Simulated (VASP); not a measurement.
A snapshot from molecular dynamics of Ge, step 171; the first frame, the perfect lattice, has an electronic free energy F (no ionic kinetic energy) of -4.329 eV/atom.

```xyz
64
Lattice="11.3160 0.0000 0.0000 0.0000 11.3160 0.0000 0.0000 0.0000 11.3160" Properties=species:S:1:pos:R:3 pbc="T T T"
Ge     5.6823     0.4355    10.9736
Ge     7.1403     1.4834     1.3658
Ge     8.6386     2.7757     0.0386
Ge    10.1580     4.4684     0.9012
Ge     8.4127     0.1984     2.8285
Ge     9.7441     1.6821     4.2698
Ge     0.1422    10.7951     0.2714
Ge     1.4519     1.1114     1.4758
Ge     2.7516     2.7755     0.0992
Ge     4.2823     4.2566     1.8000
Ge     5.6174     5.1772     0.0650
Ge     7.0334     6.8665     1.2493
Ge     8.4519     8.5985     0.2178
Ge     9.8251     9.8826     1.7913
Ge     3.2551     0.1238     2.7563
Ge     4.3691     1.3096     4.5449
Ge     5.8958     2.8183     3.1150
Ge     7.3552     4.3993     4.2771
Ge     8.7737     5.6322     2.6733
Ge     9.6361     6.8996     4.8395
Ge     5.8301    10.9809     5.8467
Ge     7.2525     1.2730     7.0996
Ge     8.5420     2.9299     5.8005
Ge     9.9650     3.9554     7.6256
Ge     8.5946    11.1103     8.4172
Ge    10.0650     0.9623    10.1914
Ge    11.2608     6.1828    10.8711
Ge     0.7003     6.7823     1.8406
Ge     2.8081     7.6798     0.3570
Ge     4.1439    10.2316     0.8693
Ge    11.0188     2.5878     2.2383
Ge     0.7267     4.3913     3.5729
Ge     3.1688     5.4595     3.6845
Ge     4.2791     7.6257     4.0545
Ge     5.5231     8.6438     2.1901
Ge     7.0616     9.7547     4.0296
Ge     0.2814     0.6347     5.3180
Ge     1.3569     1.6665     7.3320
Ge     2.2416     2.7246     5.3345
Ge     4.2311     4.2554     6.2688
Ge     5.8185     6.0902     5.3490
Ge     7.2796     7.5305     7.1406
Ge     8.5625     8.8852     5.7274
Ge    10.3888    10.4343     6.9358
Ge     2.5497    11.2391     8.8594
Ge     4.1460     1.6401     9.4164
Ge     5.5545     2.8634     7.9373
Ge     7.0412     4.0834     9.6077
Ge     8.2512     5.7456     8.5164
Ge     9.6589     7.4996     9.6511
Ge    11.1265     8.5658     3.3802
Ge     1.4679    10.0811     4.1152
Ge    11.2457     5.1707     5.9676
Ge     1.3251     6.8789     6.9620
Ge     2.6322     8.5852     5.6045
Ge     3.9300     9.8188     7.3249
Ge     0.0295     2.6745     9.1379
Ge     1.6360     4.4503     9.9640
Ge     3.1320     5.4542     8.2631
Ge     4.3480     6.6118    10.0172
Ge     5.4677     8.3849     8.8036
Ge     7.0724     9.9540     9.8710
Ge     0.1097     8.7017     8.3441
Ge     1.6705     9.2470    10.0877
```

Calculation: PBE GGA, VASP's PBE PAW potentials (set 64) (plane waves; VASP). Settings: PREC = Normal, LREAL = Auto, ISYM = 0, EDIFF = 1E-5, 300 eV cut-off, 1×1×1 Γ-centred mesh, Fermi-Dirac smearing of 0.065 eV, potentials Ge. Γ alone is too coarse for a 64-atom cell of Ge, so the energies and forces are those of this mesh, not converged values for bulk Ge.

Problem. Give F per atom of this frame and the forces (eV/Å).

Solution. -4.189 eV/atom.
```json
[
 {"atom": "Ge1", "Fx": "0.07", "Fy": "-0.27", "Fz": "-0.13"},
 {"atom": "Ge2", "Fx": "-1.24", "Fy": "0.78", "Fz": "0.04"},
 {"atom": "Ge3", "Fx": "-0.11", "Fy": "-0.19", "Fz": "-1.45"},
 {"atom": "Ge4", "Fx": "-0.60", "Fy": "0.09", "Fz": "0.59"},
 {"atom": "Ge5", "Fx": "0.02", "Fy": "-0.87", "Fz": "1.09"},
 {"atom": "Ge6", "Fx": "0.52", "Fy": "-0.40", "Fz": "-1.64"},
 {"atom": "Ge7", "Fx": "0.47", "Fy": "-0.48", "Fz": "-0.79"},
 {"atom": "Ge8", "Fx": "0.37", "Fy": "0.60", "Fz": "-0.46"},
 {"atom": "Ge9", "Fx": "0.97", "Fy": "0.44", "Fz": "0.21"},
 {"atom": "Ge10", "Fx": "-0.54", "Fy": "-1.39", "Fz": "0.22"},
 {"atom": "Ge11", "Fx": "1.43", "Fy": "0.12", "Fz": "-0.14"},
 {"atom": "Ge12", "Fx": "0.14", "Fy": "-0.02", "Fz": "0.37"},
 {"atom": "Ge13", "Fx": "-0.51", "Fy": "0.11", "Fz": "-0.80"},
 {"atom": "Ge14", "Fx": "0.22", "Fy": "-0.45", "Fz": "-0.14"},
 {"atom": "Ge15", "Fx": "-0.87", "Fy": "-0.52", "Fz": "0.54"},
 {"atom": "Ge16", "Fx": "0.24", "Fy": "0.65", "Fz": "0.35"},
 {"atom": "Ge17", "Fx": "-0.79", "Fy": "-0.41", "Fz": "-0.32"},
 {"atom": "Ge18", "Fx": "-0.38", "Fy": "0.38", "Fz": "-0.19"},
 {"atom": "Ge19", "Fx": "-0.01", "Fy": "0.59", "Fz": "0.38"},
 {"atom": "Ge20", "Fx": "1.03", "Fy": "-0.54", "Fz": "-1.05"},
 {"atom": "Ge21", "Fx": "-0.93", "Fy": "0.02", "Fz": "0.09"},
 {"atom": "Ge22", "Fx": "-0.59", "Fy": "0.10", "Fz": "-0.59"},
 {"atom": "Ge23", "Fx": "-0.41", "Fy": "0.44", "Fz": "1.38"},
 {"atom": "Ge24", "Fx": "-1.19", "Fy": "0.76", "Fz": "-0.34"},
 {"atom": "Ge25", "Fx": "0.83", "Fy": "0.63", "Fz": "0.62"},
 {"atom": "Ge26", "Fx": "-1.01", "Fy": "0.04", "Fz": "0.30"},
 {"atom": "Ge27", "Fx": "1.09", "Fy": "-0.38", "Fz": "0.00"},
 {"atom": "Ge28", "Fx": "0.48", "Fy": "-0.32", "Fz": "0.61"},
 {"atom": "Ge29", "Fx": "0.05", "Fy": "0.56", "Fz": "0.49"},
 {"atom": "Ge30", "Fx": "0.30", "Fy": "-1.11", "Fz": "-0.37"},
 {"atom": "Ge31", "Fx": "-0.34", "Fy": "0.21", "Fz": "0.58"},
 {"atom": "Ge32", "Fx": "0.68", "Fy": "0.99", "Fz": "0.61"},
 {"atom": "Ge33", "Fx": "-0.66", "Fy": "-0.63", "Fz": "-0.03"},
 {"atom": "Ge34", "Fx": "0.33", "Fy": "-0.30", "Fz": "-0.12"},
 {"atom": "Ge35", "Fx": "0.37", "Fy": "-0.09", "Fz": "0.53"},
 {"atom": "Ge36", "Fx": "-0.63", "Fy": "0.48", "Fz": "-0.45"},
 {"atom": "Ge37", "Fx": "0.32", "Fy": "-0.92", "Fz": "0.23"},
 {"atom": "Ge38", "Fx": "0.25", "Fy": "-0.55", "Fz": "0.90"},
 {"atom": "Ge39", "Fx": "1.10", "Fy": "0.15", "Fz": "-0.83"},
 {"atom": "Ge40", "Fx": "0.16", "Fy": "0.24", "Fz": "0.10"},
 {"atom": "Ge41", "Fx": "0.34", "Fy": "0.27", "Fz": "0.53"},
 {"atom": "Ge42", "Fx": "-1.89", "Fy": "-0.92", "Fz": "0.64"},
 {"atom": "Ge43", "Fx": "1.00", "Fy": "0.74", "Fz": "-0.04"},
 {"atom": "Ge44", "Fx": "-0.43", "Fy": "-0.58", "Fz": "-0.47"},
 {"atom": "Ge45", "Fx": "0.16", "Fy": "-0.06", "Fz": "-0.82"},
 {"atom": "Ge46", "Fx": "-0.45", "Fy": "0.21", "Fz": "1.88"},
 {"atom": "Ge47", "Fx": "0.53", "Fy": "0.74", "Fz": "-0.49"},
 {"atom": "Ge48", "Fx": "-0.68", "Fy": "-1.42", "Fz": "1.15"},
 {"atom": "Ge49", "Fx": "1.49", "Fy": "0.70", "Fz": "-0.73"},
 {"atom": "Ge50", "Fx": "-0.26", "Fy": "0.23", "Fz": "-0.37"},
 {"atom": "Ge51", "Fx": "-0.87", "Fy": "-1.20", "Fz": "-0.09"},
 {"atom": "Ge52", "Fx": "0.81", "Fy": "1.12", "Fz": "-0.15"},
 {"atom": "Ge53", "Fx": "-0.24", "Fy": "0.57", "Fz": "-1.12"},
 {"atom": "Ge54", "Fx": "0.80", "Fy": "0.51", "Fz": "0.51"},
 {"atom": "Ge55", "Fx": "0.15", "Fy": "-0.39", "Fz": "0.73"},
 {"atom": "Ge56", "Fx": "0.99", "Fy": "0.04", "Fz": "-0.27"},
 {"atom": "Ge57", "Fx": "0.60", "Fy": "0.34", "Fz": "-0.40"},
 {"atom": "Ge58", "Fx": "-0.53", "Fy": "-0.10", "Fz": "0.04"},
 {"atom": "Ge59", "Fx": "-0.74", "Fy": "0.26", "Fz": "-0.88"},
 {"atom": "Ge60", "Fx": "-0.51", "Fy": "0.52", "Fz": "-0.21"},
 {"atom": "Ge61", "Fx": "0.31", "Fy": "0.62", "Fz": "-0.92"},
 {"atom": "Ge62", "Fx": "-0.42", "Fy": "-0.36", "Fz": "1.01"},
 {"atom": "Ge63", "Fx": "-0.35", "Fy": "-1.12", "Fz": "-0.65"},
 {"atom": "Ge64", "Fx": "-0.45", "Fy": "0.81", "Fz": "0.74"}
]
```

The cell is a supercell, built from Ge (diamond). Its lattice is the typed one, not relaxed at this level.
